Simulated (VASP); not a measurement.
```
CELL_PARAMETERS angstrom
      0.00000     1.77776     1.77977
      1.79660     0.00000     1.77977
      1.79660     1.77776     0.00000
ATOMIC_POSITIONS crystal
  Cu 0.00000 0.00000 0.00000
```

Calculation: PBE GGA, VASP's PBE PAW potentials (set 64) (plane waves; VASP). Settings: 400 eV cut-off, 16×16×16 Γ-centred mesh, first-order Methfessel-Paxton smearing of 0.10 eV, potentials Cu.

Q: Give the stress tensor in GPa (positive for a compressed cell).

A: 
```
7.43  0.00  0.00
0.00  8.19  0.00
0.00  0.00  8.16
```
The pressure is its mean diagonal, 7.93 GPa.

The compound is Cu in the fcc structure. The cell was not relaxed at this level, and the lattice is strained from cubic to slightly orthorhombic.
